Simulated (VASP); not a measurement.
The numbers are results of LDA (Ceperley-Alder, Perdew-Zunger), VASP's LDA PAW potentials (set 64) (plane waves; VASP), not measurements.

A VASP calculation is set up with these files.

POSCAR:
```
Hf
1
    1.5615160733    -2.7046251401     0.0000000000
    1.5615160733     2.7046251401     0.0000000000
    0.0000000000     0.0000000000     4.9380385733
Hf
2
Direct
  0.3333330000   0.6666670000   0.2500000000
  0.6666670000   0.3333330000   0.7500000000
```

INCAR:
```
LREAL = .FALSE.
SIGMA = 0.05   ! width (eV)
LORBIT = 11   ! lm-projected
SYSTEM = Hf
EDIFF = 1E-7
ALGO = Normal   ! blocked Davidson
LASPH = .TRUE.   ! aspherical one-centre terms
ICHARG = 11
ENCUT = 520
LCHARG = .FALSE.
LWAVE = .FALSE.
PREC = Accurate
LMAXMIX = 6   ! l cut-off of mixed one-centre charges
NELM = 100
ISMEAR = 0   ! Gaussian
```

**KPOINTS**
```
k-points along high-symmetry lines
10
Line-mode
Reciprocal
  0.000000   0.000000   0.000000 ! GAMMA
  0.000000   0.500000   0.000000 ! M

  0.000000   0.500000   0.000000 ! M
 -0.333333   0.666667   0.000000 ! K

 -0.333333   0.666667   0.000000 ! K
  0.000000   0.000000   0.000000 ! GAMMA

  0.000000   0.000000   0.000000 ! GAMMA
  0.000000   0.000000   0.500000 ! A

  0.000000   0.000000   0.500000 ! A
  0.000000   0.500000   0.500000 ! L

  0.000000   0.500000   0.500000 ! L
 -0.333333   0.666667   0.500000 ! H

 -0.333333   0.666667   0.500000 ! H
  0.000000   0.000000   0.500000 ! A

  0.000000   0.500000   0.500000 ! L
  0.000000   0.500000   0.000000 ! M

 -0.333333   0.666667   0.500000 ! H
 -0.333333   0.666667   0.000000 ! K
```

POTCAR, in this order: Hf_pv (LDA.64 set). Program: vasp_std. Read from the step before: CHGCAR.

Output

File OSZICAR:
```
       N       E                     dE             d eps       ncg     rms          rms(c)
DAV:   1     0.492916394244E+02    0.49292E+02   -0.11948E+04  2536   0.136E+03
DAV:   2    -0.192622701415E+02   -0.68554E+02   -0.67029E+02  3150   0.273E+02
DAV:   3    -0.213695151294E+02   -0.21072E+01   -0.20147E+01  3420   0.312E+01
DAV:   4    -0.213901401205E+02   -0.20625E-01   -0.20576E-01  2990   0.376E+00
DAV:   5    -0.213905717644E+02   -0.43164E-03   -0.43152E-03  3464   0.388E-01
DAV:   6    -0.213905788103E+02   -0.70459E-05   -0.70457E-05  3112   0.509E-02
DAV:   7    -0.213905790865E+02   -0.27623E-06   -0.27671E-06  3316   0.727E-03
DAV:   8    -0.213905790997E+02   -0.13147E-07   -0.12197E-07  2680   0.131E-03
   1 F= -.21390579E+02 E0= -.21388807E+02  d E =-.354404E-02
```

### OUTCAR
```
 val. band max:        5.4151345134   @ k =   0.0000   0.0000   0.5000

 cond. band min:       5.4411994951   @ k =  -0.3333   0.6667   0.2222



 k-point     1 :       0.0000    0.0000    0.0000
  band No.  band energies     occupation
      1     -25.6185      2.00000
      2     -24.6625      2.00000
      3     -24.6625      2.00000
      4     -24.5007      2.00000
      5     -24.4993      2.00000
      6     -24.4993      2.00000
      7      -2.2501      2.00000
      8       1.3707      2.00000
      9       6.3724      0.00000
     10       6.4179      0.00000
     11       6.4180      0.00000
     12       6.7284      0.00000
     13       7.3122      0.00000
     14       7.3122      0.00000

 k-point     2 :       0.0000    0.0556    0.0000
  band No.  band energies     occupation
      1     -25.6082      2.00000
      2     -24.6850      2.00000
      3     -24.6700      2.00000
      4     -24.5232      2.00000
      5     -24.5054      2.00000
      6     -24.5022      2.00000
      7      -2.1472      2.00000
      8       1.4720      2.00000
      9       6.1142      0.00000
     10       6.2057      0.00000
     11       6.5142      0.00000
     12       6.9715      0.00000
     13       7.2025      0.00000
     14       7.4037      0.00000

 k-point     3 :       0.0000    0.1111    0.0000
  band No.  band energies     occupation
      1     -25.5779      2.00000
      2     -24.7497      2.00000
      3     -24.6914      2.00000
      4     -24.5910      2.00000
      5     -24.5196      2.00000
      6     -24.5107      2.00000
      7      -1.8462      2.00000
      8       1.7613      2.00000
      9       5.6399      0.00000
     10       5.7580      0.00000
     11       6.8008      0.00000
     12       6.8876      0.00000
     13       7.3412      0.00000
     14       7.5547      0.00000

 k-point     4 :       0.0000    0.1667    0.0000
  band No.  band energies     occupation
      1     -25.5294      2.00000
...
```

The density is held fixed in this step, so its total energy and stress have no physical meaning. Unless said otherwise, spin-orbit coupling is left out, though it shifts the bands of the heavy elements here.

The crystal is Hf in the hcp structure, a metal. The "val. band max" and "cond. band min" in OUTCAR are only the levels just below and above the Fermi level on this k-point path, not the edges of a gap. It was relaxed first, which changed the volume by -6 %.
